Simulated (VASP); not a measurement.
A convergence study with VASP on CoH (space group I4mm): a few settings are varied, all else stays as given below, so the limit is that of these other settings. The cell's lengths are 1 % over those of the tabulated start and one atom is moved, so it is off equilibrium.

```
CoH
1.0
    0.00000     1.86139     1.86139
    1.86139     0.00000     1.86139
    1.86139     1.86139     0.00000
Co H
1 1
Cartesian
  0.00000   0.00000   0.00000
  1.92199   1.86139   1.86139
```

Level of theory: PBEsol GGA, VASP's PBE PAW potentials (set 64) (plane waves; VASP). The last row used: 550 eV cut-off, 14×14×14 Γ-centred mesh, first-order Methfessel-Paxton smearing of 0.10 eV, potentials Co H.

```json
[
 {"setting": "ALGO = Normal, EDIFF = 1E-2", "E (eV/atom)": "-5.5624", "pressure (GPa)": "-11.55", "largest force (eV/Å)": "0.098", "moment (μB)": "1.216", "electronic steps": "9"},
 {"setting": "ALGO = Normal, EDIFF = 1E-3", "E (eV/atom)": "-5.5620", "pressure (GPa)": "-12.11", "largest force (eV/Å)": "0.100", "moment (μB)": "1.226", "electronic steps": "10"},
 {"setting": "ALGO = Normal, EDIFF = 1E-4", "E (eV/atom)": "-5.5620", "pressure (GPa)": "-12.37", "largest force (eV/Å)": "0.100", "moment (μB)": "1.223", "electronic steps": "11"},
 {"setting": "ALGO = Normal, EDIFF = 1E-5", "E (eV/atom)": "-5.5620", "pressure (GPa)": "-11.99", "largest force (eV/Å)": "0.100", "moment (μB)": "1.223", "electronic steps": "12"},
 {"setting": "ALGO = Normal, EDIFF = 1E-6", "E (eV/atom)": "-5.5620", "pressure (GPa)": "-12.00", "largest force (eV/Å)": "0.100", "moment (μB)": "1.223", "electronic steps": "13"},
 {"setting": "ALGO = Normal, EDIFF = 1E-7", "E (eV/atom)": "-5.5620", "pressure (GPa)": "-12.00", "largest force (eV/Å)": "0.100", "moment (μB)": "1.223", "electronic steps": "14"},
 {"setting": "ALGO = Normal, EDIFF = 1E-8", "E (eV/atom)": "-5.5620", "pressure (GPa)": "-12.00", "largest force (eV/Å)": "0.100", "moment (μB)": "1.223", "electronic steps": "17"},
 {"setting": "ALGO = Normal, EDIFF = 1E-9", "E (eV/atom)": "-5.5620", "pressure (GPa)": "-12.00", "largest force (eV/Å)": "0.100", "moment (μB)": "1.223", "electronic steps": "18"},
 {"setting": "ALGO = Fast, EDIFF = 1E-2", "E (eV/atom)": "-5.5623", "pressure (GPa)": "-3.43", "largest force (eV/Å)": "0.100", "moment (μB)": "1.215", "electronic steps": "9"},
 {"setting": "ALGO = Fast, EDIFF = 1E-3", "E (eV/atom)": "-5.5620", "pressure (GPa)": "-14.56", "largest force (eV/Å)": "0.101", "moment (μB)": "1.226", "electronic steps": "10"},
 {"setting": "ALGO = Fast, EDIFF = 1E-4", "E (eV/atom)": "-5.5620", "pressure (GPa)": "-12.23", "largest force (eV/Å)": "0.101", "moment (μB)": "1.224", "electronic steps": "11"},
 {"setting": "ALGO = Fast, EDIFF = 1E-5", "E (eV/atom)": "-5.5620", "pressure (GPa)": "-11.81", "largest force (eV/Å)": "0.100", "moment (μB)": "1.223", "electronic steps": "12"},
 {"setting": "ALGO = Fast, EDIFF = 1E-6", "E (eV/atom)": "-5.5620", "pressure (GPa)": "-11.88", "largest force (eV/Å)": "0.100", "moment (μB)": "1.223", "electronic steps": "13"},
 {"setting": "ALGO = Fast, EDIFF = 1E-7", "E (eV/atom)": "-5.5620", "pressure (GPa)": "-12.01", "largest force (eV/Å)": "0.100", "moment (μB)": "1.223", "electronic steps": "15"},
 {"setting": "ALGO = Fast, EDIFF = 1E-8", "E (eV/atom)": "-5.5620", "pressure (GPa)": "-12.00", "largest force (eV/Å)": "0.100", "moment (μB)": "1.223", "electronic steps": "17"},
 {"setting": "ALGO = Fast, EDIFF = 1E-9", "E (eV/atom)": "-5.5620", "pressure (GPa)": "-12.00", "largest force (eV/Å)": "0.100", "moment (μB)": "1.223", "electronic steps": "19"},
 {"setting": "ALGO = All, EDIFF = 1E-2", "E (eV/atom)": "-5.5599", "pressure (GPa)": "-16.37", "largest force (eV/Å)": "0.099", "moment (μB)": "1.262", "electronic steps": "11"},
 {"setting": "ALGO = All, EDIFF = 1E-3", "E (eV/atom)": "-5.5619", "pressure (GPa)": "-11.03", "largest force (eV/Å)": "0.100", "moment (μB)": "1.225", "electronic steps": "14"},
 {"setting": "ALGO = All, EDIFF = 1E-4", "E (eV/atom)": "-5.5620", "pressure (GPa)": "-12.10", "largest force (eV/Å)": "0.100", "moment (μB)": "1.224", "electronic steps": "15"},
 {"setting": "ALGO = All, EDIFF = 1E-5", "E (eV/atom)": "-5.5620", "pressure (GPa)": "-12.07", "largest force (eV/Å)": "0.100", "moment (μB)": "1.223", "electronic steps": "17"},
 {"setting": "ALGO = All, EDIFF = 1E-6", "E (eV/atom)": "-5.5620", "pressure (GPa)": "-11.98", "largest force (eV/Å)": "0.100", "moment (μB)": "1.223", "electronic steps": "18"},
 {"setting": "ALGO = All, EDIFF = 1E-7", "E (eV/atom)": "-5.5620", "pressure (GPa)": "-11.99", "largest force (eV/Å)": "0.100", "moment (μB)": "1.223", "electronic steps": "20"},
 {"setting": "ALGO = All, EDIFF = 1E-8", "E (eV/atom)": "-5.5620", "pressure (GPa)": "-12.00", "largest force (eV/Å)": "0.100", "moment (μB)": "1.223", "electronic steps": "22"},
 {"setting": "ALGO = All, EDIFF = 1E-9", "E (eV/atom)": "-5.5620", "pressure (GPa)": "-12.00", "largest force (eV/Å)": "0.100", "moment (μB)": "1.223", "electronic steps": "24"}
]
```

The structure comes from a computed database's CoH entry; how it stands against other phases isn't given here. The cell was not relaxed at this level.
